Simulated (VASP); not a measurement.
# Sr (Fm-3m) in VASP: notebook

Runs on Sr. Level: PBEsol. Tasks: single point, relaxation of volume and atoms at fixed shape.

All numbers are computed with VASP 6.6.1; they aren't measurements. Logs are shortened: lines on timing, memory, paths and dates and some standing lists are left out, and cuts for length are marked.

## 1. The cell of the first run

Symmetry: Fm-3m, No. 225, cubic system. Conventional cell: a = 5.928 Å, b = 5.928 Å, c = 5.928 Å, α = 90.00°, β = 90.00°, γ = 90.00°. Sr (site symmetry m-3m) has 12 Sr at 4.19 Å within 5.5 Å.

## 2. Single point, PBEsol

The input, INCAR:

```
PREC = Accurate
ENCUT = 520
EDIFF = 1E-6
ISMEAR = -1
SIGMA = 0.05
LREAL = False
LASPH = True
NELM = 80
ALGO = Normal
ISIF = 2
LWAVE = False
LCHARG = False
GGA = PS
NBANDS = 28
```

The input, KPOINTS:

```
Automatic mesh
0
Gamma
  4 4 4
```

The input, POSCAR:

```
Sr
1.0
    5.9279033697      0.0000000000      0.0000000000
    0.0000000000      5.9279033697      0.0000000000
    0.0000000000      0.0000000000      5.9279033697
Sr
4
Direct
    0.0000000000      0.0000000000      0.0000000000
    0.0000000000      0.5000000000      0.5000000000
    0.5000000000      0.0000000000      0.5000000000
    0.5000000000      0.5000000000      0.0000000000
```

Potentials or basis: VASP PAW PBE potentials, release 64 (Sr_sv).

Launch:

```console
cat potpaw_PBE.64/Sr_sv/POTCAR > POTCAR
mpirun -np 1 vasp_std > vasp.out
```

OUTCAR:

```text
PREC = Accurate
   ENCUT = 520
   EDIFF = 1E-6
   ISMEAR = -1
   LREAL = False
   LASPH = True
   NELM = 80
   ISIF = 2
   GGA = PS

 ion  position               nearest neighbor table
   1  0.000  0.000  0.000-   2 4.19   3 4.19   4 4.19   2 4.19   3 4.19   2 4.19   4 4.19   2 4.19
                             3 4.19   4 4.19   3 4.19   4 4.19
   2  0.000  0.500  0.500-   1 4.19   3 4.19   4 4.19   1 4.19   4 4.19   1 4.19   3 4.19   1 4.19
                             3 4.19   4 4.19   4 4.19   3 4.19
   3  0.500  0.000  0.500-   1 4.19   2 4.19   4 4.19   1 4.19   4 4.19   2 4.19   4 4.19   4 4.19
                             1 4.19   2 4.19   1 4.19   2 4.19
   4  0.500  0.500  0.000-   1 4.19   2 4.19   3 4.19   2 4.19   3 4.19   1 4.19   3 4.19   3 4.19
                             1 4.19   2 4.19   2 4.19   1 4.19

  LATTYP: Found a simple cubic cell.
 ALAT       =     5.9279033697

  Lattice vectors:

 A1 = (   5.9279033697,   0.0000000000,   0.0000000000)
 A2 = (   0.0000000000,   5.9279033697,   0.0000000000)
 A3 = (   0.0000000000,   0.0000000000,   5.9279033697)

Analysis of symmetry for initial positions (statically):
=====================================================================
 Subroutine PRICEL returns following result:

  LATTYP: Found a face centered cubic cell.
 ALAT       =     5.9279033697

  Lattice vectors:

 A1 = (   2.9639516849,  -2.9639516849,   0.0000000000)
 A2 = (   2.9639516849,   0.0000000000,   2.9639516849)
 A3 = (   0.0000000000,  -2.9639516849,   2.9639516849)

   4 primitive cells build up your supercell.

 Routine SETGRP: Setting up the symmetry group for a
 simple cubic supercell.

 Subroutine GETGRP returns: Found 48 space group operations
 (whereof 48 operations were pure point group operations)
 out of a pool of 48 trial point group operations.

The static configuration has the point symmetry O_h .

Analysis of symmetry for dynamics (positions and initial velocities):
=====================================================================
 Subroutine PRICEL returns following result:

  LATTYP: Found a face centered cubic cell.
 ALAT       =     5.9279033697

  Lattice vectors:

 A1 = (   2.9639516849,  -2.9639516849,   0.0000000000)
 A2 = (   2.9639516849,   0.0000000000,   2.9639516849)
 A3 = (   0.0000000000,  -2.9639516849,   2.9639516849)

   4 primitive cells build up your supercell.

 Routine SETGRP: Setting up the symmetry group for a
 simple cubic supercell.

 Subroutine GETGRP returns: Found 48 space group operations
 (whereof 48 operations were pure point group operations)
 out of a pool of 48 trial point group operations.

The dynamic configuration has the point symmetry O_h .

 Subroutine INISYM returns: Found 48 space group operations
 (whereof 48 operations are pure point group operations),
 and found     4 'primitive' translations

----------------------------------------------------------------------------------------

                                     Primitive cell

  volume of cell :      52.0767

  direct lattice vectors                    reciprocal lattice vectors
     2.963951685 -2.963951685  0.000000000     0.168693708 -0.168693708 -0.168693708
     2.963951685  0.000000000  2.963951685     0.168693708  0.168693708  0.168693708
     0.000000000 -2.963951685  2.963951685    -0.168693708 -0.168693708  0.168693708

  length of vectors
     4.191660671  4.191660671  4.191660671     0.292186073  0.292186073  0.292186073

  position of ions in fractional coordinates (direct lattice)
     0.000000000  0.000000000  0.000000000

  ion indices of the primitive-cell ions
   primitive index   ion index
                 1           1

----------------------------------------------------------------------------------------

 KPOINTS: Automatic mesh

Automatic generation of k-mesh.
 Grid dimensions read from file:
 generate k-points for:    4    4    4

 Generating k-lattice:

  Cartesian coordinates                     Fractional coordinates (reciprocal lattice)
     0.042173427  0.000000000  0.000000000     0.250000000  0.000000000  0.000000000
     0.000000000  0.042173427  0.000000000     0.000000000  0.250000000  0.000000000
     0.000000000  0.000000000  0.042173427     0.000000000  0.000000000  0.250000000

  Length of vectors
     0.042173427  0.042173427  0.042173427

  Shift w.r.t. Gamma in fractional coordinates (k-lattice)
     0.000000000  0.000000000  0.000000000

 Subroutine IBZKPT returns following result:
 ===========================================

 Found     10 irreducible k-points:

 Following reciprocal coordinates:
            Coordinates               Weight
  0.000000  0.000000  0.000000      1.000000
  0.250000  0.000000  0.000000      6.000000
  0.500000  0.000000  0.000000      3.000000
  0.250000  0.250000  0.000000     12.000000
  0.500000  0.250000  0.000000     12.000000
  0.500000  0.500000  0.000000      3.000000
  0.250000  0.250000  0.250000      8.000000
  0.500000  0.250000  0.250000     12.000000
  0.500000  0.500000  0.250000      6.000000
  0.500000  0.500000  0.500000      1.000000
   k-points           NKPTS =     10   k-points in BZ     NKDIM =     10   number of bands    NBANDS=     28
   number of dos      NEDOS =    301   number of ions     NIONS =      4
   total plane-waves  NPLWV = 110592
   dimension x,y,z NGX =    48 NGY =   48 NGZ =   48
   dimension x,y,z NGXF=    96 NGYF=   96 NGZF=   96
   ions per type =               4
   NGX,Y,Z   is equivalent  to a cutoff of  13.46, 13.46, 13.46 a.u.
   NGXF,Y,Z  is equivalent  to a cutoff of  26.92, 26.92, 26.92 a.u.
 SYSTEM =  unknown system
   PREC   = accura    normal or accurate (medium, high low for compatibility)
   ISTART =      0    job   : 0-new  1-cont  2-samecut
   ICHARG =      2    charge: 1-file 2-atom 10-const
   ISPIN  =      1    spin polarized calculation?
   LNONCOLLINEAR =      F non collinear calculations
   LSORBIT =      F    spin-orbit coupling
   LASPH  =      T    aspherical Exc in radial PAW
   ENCUT  =  520.0 eV  38.22 Ry    6.18 a.u.  11.02 11.02 11.02*2*pi/ulx,y,z
   NELM   =     80;   NELMIN=  2; NELMDL= -5     # of ELM steps
   EDIFF  = 0.1E-05   stopping-criterion for ELM
   LREAL  =      F    real-space projection
   EDIFFG = 0.1E-04   stopping-criterion for IOM
   NSW    =      0    number of steps for IOM
   IBRION =     -1    ionic relax: 0-MD 1-quasi-New 2-CG
   NFREE  =      0    steps in history (QN), initial steepest desc. (CG)
   ISIF   =      2    stress and relaxation
   ISYM   =      2    0-nonsym 1-usesym 2-fastsym
   POTIM  = 0.5000    time-step for ionic-motion
   TEBEG  =    0.0;   TEEND  =   0.0 temperature during run
   PSTRESS=    0.0 pullay stress
   NELECT =      40.0000    total number of electrons
   NUPDOWN=      -1.0000    fix difference up-down
   EMIN   =  10.00;   EMAX   =-10.00  energy-range for DOS
   EFERMI =   0.00;   METHOD = LEGACY
   ISMEAR =    -1;   SIGMA  =   0.05  broadening in eV -4-tet -1-fermi 0-gaus
   EFERMI_NEDOS =   21; number of points for ismear=-14 and -15
   IALGO  =     38    algorithm
   IMIX   =      4    mixing-type and parameters
     AMIX     =   0.40;   BMIX     =  1.00
     AMIX_MAG =   1.60;   BMIX_MAG =  1.00
  volume/ion in A,a.u.               =      52.08       351.43
  Fermi-wavevector in a.u.,A,eV,Ry     =   0.944482  1.784812 12.137028  0.892046
  Thomas-Fermi vector in A             =   2.072291
   LORBIT       =      0    0 simple, 1 ext, 2 COOP (PROOUT), +10 PAW based schemes
   GGA     = PS    functional components
   LHFCALC =     F    Hartree Fock is set to
   AEXX    =    0.0000 exact exchange contribution
   IVDW    =     0    specifies the selected vdW correction
   LEPSILON=     F    determine dielectric tensor
   LRPA    =     F    only Hartree local field effects (RPA)
 non-spin polarized calculation
  energy-cutoff  :      520.00
  volume of cell :      208.31
 maximum number of plane-waves:      5632
 NGX is ok and might be reduce to    48
   NGX = 23   NGY = 23   NGZ = 23

 number of electron      40.0000002 magnetization

 Free energy of the ion-electron system (eV)
  ---------------------------------------------------
  ext. energy  EPLUGINS =         0.00000000
  ---------------------------------------------------
  free energy    TOTEN  =        -7.40949801 eV

  energy without entropy =       -7.37565454  energy(sigma->0) =       -7.39257627

 E-fermi :   1.6708     XC(G=0):  -7.6028

 val. band max:        1.5533185533   @ k =   0.2500   0.2500   0.0000
 cond. band min:       1.7182235343   @ k =   0.5000   0.0000   0.0000
 fundamental gap:      0.1649049809
 Fermi energy:         1.6707619107

 k-point     1 :       0.0000    0.0000    0.0000
  band No.  band energies     occupation
      1     -34.7479      2.00000
      2     -34.7236      2.00000
      3     -34.7236      2.00000
      4     -34.7236      2.00000
      5     -16.8651      2.00000
      6     -16.8651      2.00000
[... 20 lines left out ...]
     27       4.0724      0.00000
     28       4.0724      0.00000

 k-point     2 :       0.2500    0.0000    0.0000
  band No.  band energies     occupation
      1     -34.7443      2.00000
      2     -34.7271      2.00000
      3     -34.7236      2.00000
      4     -34.7236      2.00000
      5     -16.8450      2.00000
      6     -16.8450      2.00000
[... 20 lines left out ...]
     27       3.5962      0.00000
     28       4.2501      0.00000

 k-point     3 :       0.5000    0.0000    0.0000
  band No.  band energies     occupation
      1     -34.7357      2.00000
      2     -34.7357      2.00000
      3     -34.7236      2.00000
      4     -34.7236      2.00000
      5     -16.7960      2.00000
      6     -16.7960      2.00000
[... 20 lines left out ...]
     27       3.8431      0.00000
     28       3.8467      0.00000

 k-point     4 :       0.2500    0.2500    0.0000
  band No.  band energies     occupation
      1     -34.7413      2.00000
      2     -34.7266      2.00000
      3     -34.7266      2.00000
      4     -34.7241      2.00000
      5     -16.8294      2.00000
      6     -16.8294      2.00000
[... 20 lines left out ...]
     27       3.2856      0.00000
     28       4.1106      0.00000

 k-point     5 :       0.5000    0.2500    0.0000
  band No.  band energies     occupation
      1     -34.7339      2.00000
      2     -34.7339      2.00000
      3     -34.7253      2.00000
      4     -34.7253      2.00000
      5     -16.8113      2.00000
      6     -16.8113      2.00000
[... 20 lines left out ...]
     27       3.5421      0.00000
     28       3.5421      0.00000

 k-point     6 :       0.5000    0.5000    0.0000
  band No.  band energies     occupation
      1     -34.7296      2.00000
      2     -34.7296      2.00000
      3     -34.7296      2.00000
      4     -34.7296      2.00000
      5     -16.8117      2.00000
      6     -16.8117      2.00000
[... 20 lines left out ...]
     27       2.9189      0.00000
     28       2.9189      0.00000

 k-point     7 :       0.2500    0.2500    0.2500
  band No.  band energies     occupation
      1     -34.7387      2.00000
      2     -34.7266      2.00000
      3     -34.7266      2.00000
      4     -34.7266      2.00000
      5     -16.8383      2.00000
      6     -16.8383      2.00000
[... 20 lines left out ...]
     27       2.9580      0.00000
     28       4.2341      0.00000

 k-point     8 :       0.5000    0.2500    0.2500
  band No.  band energies     occupation
      1     -34.7327      2.00000
      2     -34.7327      2.00000
      3     -34.7266      2.00000
      4     -34.7266      2.00000
      5     -16.8464      2.00000
      6     -16.8464      2.00000
[... 20 lines left out ...]
     27       3.7132      0.00000
     28       3.7132      0.00000

 k-point     9 :       0.5000    0.5000    0.2500
  band No.  band energies     occupation
      1     -34.7296      2.00000
      2     -34.7296      2.00000
      3     -34.7296      2.00000
      4     -34.7296      2.00000
      5     -16.8535      2.00000
      6     -16.8535      2.00000
[... 20 lines left out ...]
     27       3.5460      0.00000
     28       3.5460      0.00000

 k-point    10 :       0.5000    0.5000    0.5000
  band No.  band energies     occupation
      1     -34.7296      2.00000
      2     -34.7296      2.00000
      3     -34.7296      2.00000
      4     -34.7296      2.00000
      5     -16.8797      2.00000
      6     -16.8797      2.00000
[... 20 lines left out ...]
     27       3.9066      0.00000
     28       3.9066      0.00000

------------------------ aborting loop because EDIFF is reached ----------------------------------------

  FORCE on cell =-STRESS in cart. coord.  units (eV):
  Direction    XX          YY          ZZ          XY          YZ          ZX
  --------------------------------------------------------------------------------------
  -------------------------------------------------------------------------------------
  Total        0.0165416      0.0165416      0.0165416     -0.0000000     -0.0000000      0.0000000
  in kB        0.1272284      0.1272284      0.1272284     -0.0000000     -0.0000000      0.0000000
  external PRESSURE =       0.1272284 kB  Pullay stress =       0.0000000 kB

 VOLUME and BASIS-vectors are now :
 -----------------------------------------------------------------------------
  energy-cutoff  :      520.00
  volume of cell :      208.31
      direct lattice vectors                 reciprocal lattice vectors
     5.927903370  0.000000000  0.000000000     0.168693708  0.000000000  0.000000000
     0.000000000  5.927903370  0.000000000     0.000000000  0.168693708  0.000000000
     0.000000000  0.000000000  5.927903370     0.000000000  0.000000000  0.168693708

 POSITION                                       TOTAL-FORCE (eV/Angst)
 -----------------------------------------------------------------------------------
      0.00000      0.00000      0.00000        -0.000000      0.000000      0.000000
      0.00000      2.96395      2.96395         0.000000     -0.000000      0.000000
      2.96395      0.00000      2.96395         0.000000     -0.000000      0.000000
      2.96395      2.96395      0.00000        -0.000000     -0.000000     -0.000000
 -----------------------------------------------------------------------------------
    total drift:                                0.000000     -0.000000     -0.000000

  FREE ENERGIE OF THE ION-ELECTRON SYSTEM (eV)
  ---------------------------------------------------
  free  energy   TOTEN  =        -7.4094980068 eV

  energy  without entropy=       -7.3756545386  energy(sigma->0) =       -7.39257627
```

It took 48 s on 1 thread of Oxide Virtual Turin-like, shared host; peak memory 0.28 GiB.

Results:

| Quantity | Value |
| --- | --- |
| Free energy | -7.4095 eV |
| Pressure | 0.0 GPa |

Caveat: the PAW data sets were made with another functional, which shifts forces and pressure a little.

## 3. Relaxation of volume and atoms at fixed shape, PBEsol

This run uses another cell than the first one, of 56.19 Å³/atom.

The input, INCAR:

```
PREC = Accurate ; ENCUT = 600
EDIFF = 1E-6 ; ISMEAR = -1
SIGMA = 0.05 ; LREAL = False
LASPH = True ; NELM = 80
ALGO = Normal ; ISIF = 8
LWAVE = False ; LCHARG = False
GGA = PS ; IBRION = 2
NSW = 80 ; EDIFFG = -0.03
```

KPOINTS is that of step 2.

The input, POSCAR:

```
Sr
1.0
    6.0800000000      0.0000000000      0.0000000000
    0.0000000000      6.0800000000      0.0000000000
    0.0000000000      0.0000000000      6.0800000000
Sr
4
Direct
    0.0000000000      0.0000000000      0.0000000000
    0.0000000000      0.5000000000      0.5000000000
    0.5000000000      0.0000000000      0.5000000000
    0.5000000000      0.5000000000      0.0000000000
```

Potentials or basis: VASP PAW PBE potentials, release 64 (Sr_sv).

Launch:

```console
cat potpaw_PBE.64/Sr_sv/POTCAR > POTCAR
mpirun -np 1 vasp_std > vasp.out
```

Wall time 2.3 min (1 thread of Oxide Virtual Turin-like, shared host); peak memory 0.34 GiB.

Results (log left out):

* Free energy: -7.4094 eV
* Relaxed volume: 52.12 Å³/atom
* Relaxed cell: a = 5.930 Å, b = 5.930 Å, c = 5.930 Å, α = 90.00°, β = 90.00°, γ = 90.00°
* Space group after relaxing (to 0.1 Å): Fm-3m (No. 225)
* Energy gained by relaxing: 10.9 meV/atom
* Ionic steps: 3
* Pressure after relaxing: 0.0 GPa

The path:
```tsv
step	energy change (eV)	largest force (eV/Å)	pressure (GPa)	volume (Å³)
1	0.0000	0.0000	-0.81	224.76
2	-0.0347	0.0000	-0.40	215.60
3	-0.0435	0.0000	-0.01	208.50
```

Final structure:
```cif
data_structure
_symmetry_space_group_name_H-M 'P 1'
_symmetry_Int_Tables_number 1
_cell_length_a 5.9297
_cell_length_b 5.9297
_cell_length_c 5.9297
_cell_angle_alpha 90.000
_cell_angle_beta 90.000
_cell_angle_gamma 90.000
_cell_volume 208.50
loop_
_atom_site_label
_atom_site_type_symbol
_atom_site_fract_x
_atom_site_fract_y
_atom_site_fract_z
_atom_site_occupancy
Sr1 Sr 0.00000 0.00000 0.00000 1
Sr2 Sr 0.00000 0.50000 0.50000 1
Sr3 Sr 0.50000 0.00000 0.50000 1
Sr4 Sr 0.50000 0.50000 0.00000 1
```

Levels at points of the mesh, in eV from the Fermi level:
```tsv
k point	band 16	band 17	band 18	band 19	band 20	band 21	band 22	band 23	band 24
(0.00, 0.00, 0.00)	-18.31	-3.73	-0.69	-0.69	-0.69	0.30	0.30	0.30	1.19
(0.50, 0.00, 0.00)	-18.35	-2.43	-2.43	0.05	0.05	0.67	0.67	0.67	0.67
(0.50, 0.50, 0.00)	-18.34	-1.34	-1.34	-1.34	-1.34	0.87	0.87	0.87	0.87
(0.50, 0.50, 0.50)	-18.34	-1.16	-1.16	-1.16	-1.16	0.16	0.16	0.16	0.16
```

Caveat: the highest band is partly filled, so the run has too few bands; the PAW data sets were made with another functional, which shifts forces and pressure a little.
